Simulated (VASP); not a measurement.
Computed with TPSS meta-GGA, VASP's PBE PAW potentials (set 64) (plane waves; VASP).

The input files of a VASP run:

INCAR:
```
SYSTEM = Sn
PREC = Accurate; ENCUT = 520; LREAL = .False.
LASPH = .True.
EDIFF = 1E-6; NELM = 100; ALGO = Normal
LMAXMIX = 4; LMIXTAU = .True.
ISMEAR = 1; SIGMA = 0.1
METAGGA = TPSS
IBRION = 2; NSW = 60; ISIF = 3
EDIFFG = -0.01
LWAVE = .False.; LCHARG = .False.
```

### POSCAR
```
Sn
1.0
  0.0000000000   3.3036682964   3.3036682964
  3.3036682964   0.0000000000   3.3036682964
  3.3036682964   3.3036682964   0.0000000000
Sn
2
Cart
  0.0000000000   0.0000000000   0.0000000000
  1.6518341482   1.6518341482   1.6518341482
```

### KPOINTS
```
Automatic mesh
0
gamma
  9 9 9
```

POTCAR, in this order: Sn_d (PBE.64 set). Program: vasp_std.

The run wrote:

**OSZICAR**
```
       N       E                     dE             d eps       ncg     rms          rms(c)
DAV:   1     0.188437627468E+03    0.18844E+03   -0.15363E+04  1260   0.222E+03
DAV:   2    -0.230040788582E+01   -0.19074E+03   -0.18870E+03  1260   0.443E+02
DAV:   3    -0.212980603837E+02   -0.18998E+02   -0.18854E+02  1448   0.152E+02
DAV:   4    -0.218324703763E+02   -0.53441E+00   -0.53359E+00  1412   0.280E+01
DAV:   5    -0.218428941456E+02   -0.10424E-01   -0.10423E-01  1372   0.387E+00    0.924E+00
DAV:   6    -0.231085525756E+02   -0.12657E+01   -0.77561E+00  1260   0.388E+01    0.141E+00
DAV:   7    -0.237534800984E+02   -0.64493E+00   -0.97216E-01  1272   0.102E+01    0.739E-01
DAV:   8    -0.230050627956E+02    0.74842E+00   -0.89988E-01  1260   0.964E+00    0.472E-01
DAV:   9    -0.237682381521E+02   -0.76318E+00   -0.40733E-01  1282   0.677E+00    0.214E-01
DAV:  10    -0.237726565991E+02   -0.44184E-02   -0.12690E-02  1446   0.112E+00    0.202E-01
DAV:  11    -0.237874076741E+02   -0.14751E-01   -0.72178E-04  1322   0.271E-01    0.190E-01
DAV:  12    -0.238263248462E+02   -0.38917E-01   -0.16867E-02  1270   0.940E-01    0.141E-01
DAV:  13    -0.238300723911E+02   -0.37475E-02   -0.94760E-03  1378   0.101E+00    0.176E-01
DAV:  14    -0.238329432432E+02   -0.28709E-02   -0.23700E-03  1264   0.505E-01    0.151E-01
DAV:  15    -0.238333141118E+02   -0.37087E-03   -0.16547E-03  1310   0.600E-01    0.126E-01
DAV:  16    -0.238338021283E+02   -0.48802E-03   -0.21802E-04  1276   0.209E-01    0.113E-01
DAV:  17    -0.238343112407E+02   -0.50911E-03   -0.23842E-04  1260   0.166E-01    0.103E-01
DAV:  18    -0.238343400212E+02   -0.28780E-04   -0.16844E-05  1402   0.430E-02    0.966E-02
DAV:  19    -0.238343757329E+02   -0.35712E-04   -0.38159E-05  1264   0.412E-02    0.781E-02
DAV:  20    -0.238343807937E+02   -0.50608E-05   -0.43059E-05  1304   0.459E-02    0.600E-02
DAV:  21    -0.238344074522E+02   -0.26659E-04   -0.59246E-05  1662   0.667E-02    0.398E-02
DAV:  22    -0.238344670496E+02   -0.59597E-04   -0.46538E-05  1310   0.530E-02    0.205E-02
DAV:  23    -0.238344834124E+02   -0.16363E-04   -0.22276E-05  1088   0.358E-02    0.868E-03
DAV:  24    -0.238344877169E+02   -0.43044E-05   -0.65710E-06  1114   0.262E-02    0.260E-03
DAV:  25    -0.238344889781E+02   -0.12612E-05   -0.12703E-06   918   0.147E-02    0.160E-03
DAV:  26    -0.238344888232E+02    0.15486E-06   -0.39244E-07   636   0.993E-03
   1 F= -.23834489E+02 E0= -.23834413E+02  d E =-.238345E+02
       N       E                     dE             d eps       ncg     rms          rms(c)
DAV:   1    -0.238372840152E+02   -0.27950E-02   -0.63579E-02  1402   0.441E+00    0.291E-01
DAV:   2    -0.238349310136E+02    0.23530E-02   -0.44310E-03  1542   0.120E+00    0.125E-01
DAV:   3    -0.238345125466E+02    0.41847E-03   -0.13577E-03  1620   0.561E-01    0.319E-02
DAV:   4    -0.238345384768E+02   -0.25930E-04   -0.12785E-04  1260   0.109E-01    0.158E-02
DAV:   5    -0.238345452495E+02   -0.67727E-05   -0.26728E-05  1404   0.753E-02    0.101E-02
DAV:   6    -0.238345560289E+02   -0.10779E-04   -0.11700E-05  1018   0.359E-02    0.293E-03
DAV:   7    -0.238345581805E+02   -0.21516E-05   -0.13259E-06  1016   0.134E-02    0.149E-03
DAV:   8    -0.238345573111E+02    0.86937E-06   -0.14006E-06   980   0.118E-02
   2 F= -.23834557E+02 E0= -.23834495E+02  d E =-.684879E-04
```

**OUTCAR**
```
------------------------ aborting loop because EDIFF is reached ----------------------------------------
  FORCE on cell =-STRESS in cart. coord.  units (eV):
  Direction    XX          YY          ZZ          XY          YZ          ZX
  --------------------------------------------------------------------------------------
  Total        0.0017924      0.0017924      0.0017924      0.0000000      0.0000000      0.0000000
  in kB        0.0399437      0.0399437      0.0399437      0.0000000      0.0000000      0.0000000
  external PRESSURE =       0.0399437 kB  Pullay stress =       0.0000000 kB
  volume of cell :       71.89
      direct lattice vectors                 reciprocal lattice vectors
    -0.000000000  3.300309250  3.300309250    -0.151500954  0.151500954  0.151500954
     3.300309250  0.000000000  3.300309250     0.151500954 -0.151500954  0.151500954
     3.300309250  3.300309250  0.000000000     0.151500954  0.151500954 -0.151500954
 POSITION                                       TOTAL-FORCE (eV/Angst)
 -----------------------------------------------------------------------------------
      0.00000      0.00000      0.00000        -0.000000     -0.000000     -0.000000
      1.65015      1.65015      1.65015         0.000000      0.000000      0.000000
 -----------------------------------------------------------------------------------
    total drift:                                0.000000      0.000000     -0.000000
  FREE ENERGIE OF THE ION-ELECTRON SYSTEM (eV)
  ---------------------------------------------------
  free  energy   TOTEN  =       -23.8345573111 eV

  energy  without entropy=      -23.8343700243  energy(sigma->0) =      -23.83449488

 reached required accuracy - stopping structural energy minimisation
```
(Selected blocks of OUTCAR.)

### CONTCAR
```
Sn
   1.00000000000000
    -0.0000000000000000    3.3003092495156174    3.3003092495156174
     3.3003092495156174    0.0000000000000000    3.3003092495156174
     3.3003092495156174    3.3003092495156174    0.0000000000000000
  Sn
     2
Direct
     0.0000000000000000    0.0000000000000000    0.0000000000000000
     0.2500000000000000    0.2500000000000000    0.2500000000000000
```

File OUTCAR:
```
 val. band max:        4.9773939241   @ k =   0.1111   0.0000   0.0000

 cond. band min:       5.0400418713   @ k =   0.4444   0.0000   0.0000


 Fermi energy:         5.0341604119

 k-point     1 :       0.0000    0.0000    0.0000
  band No.  band energies     occupation
      1     -16.5922      2.00000
      2     -16.5922      2.00000
      3     -16.5922      2.00000
      4     -16.5363      2.00000
      5     -16.5363      2.00000
      6     -16.2691      2.00000
      7     -16.2691      2.00000
      8     -16.2691      2.00000
      9     -16.2537      2.00000
     10     -16.2537      2.00000
     11      -5.3150      2.00000
     12       4.1635      2.00000
     13       5.1988     -0.04188
     14       5.1988     -0.04188
     15       5.1988     -0.04187
     16       7.2798      0.00000
     17       7.2798      0.00000
     18       7.2798      0.00000

 k-point     2 :       0.1111    0.0000    0.0000
  band No.  band energies     occupation
      1     -16.6003      2.00000
      2     -16.6003      2.00000
      3     -16.5900      2.00000
      4     -16.5253      2.00000
      5     -16.5253      2.00000
      6     -16.2827      2.00000
      7     -16.2826      2.00000
      8     -16.2723      2.00000
      9     -16.2424      2.00000
     10     -16.2424      2.00000
     11      -5.1998      2.00000
     12       3.0287      2.00000
     13       4.9774      1.81001
     14       4.9774      1.80995
     15       5.5883     -0.00000
     16       7.5673      0.00000
     17       7.5673      0.00000
     18       7.7762      0.00000

 k-point     3 :       0.2222    0.0000    0.0000
  band No.  band energies     occupation
      1     -16.6126      2.00000
      2     -16.6126      2.00000
      3     -16.5833      2.00000
      4     -16.5056      2.00000
      5     -16.5056      2.00000
      6     -16.2993      2.00000
      7     -16.2993      2.00000
      8     -16.2804      2.00000
      9     -16.2300      2.00000
...
```

Unless said otherwise, spin-orbit coupling is left out, though it shifts the bands of the heavy elements here.

The compound is Sn in the diamond structure, grey tin, stable below 13 °C. This run relaxes it. The band edges printed in OUTCAR don't mean a gap: bands 13 and 14 lie above the Fermi energy at Γ and below it at the next k-point, so the run gives a metal. Symmetry was kept, so distortions that lower it aren't found. The start is the result of an earlier pass.
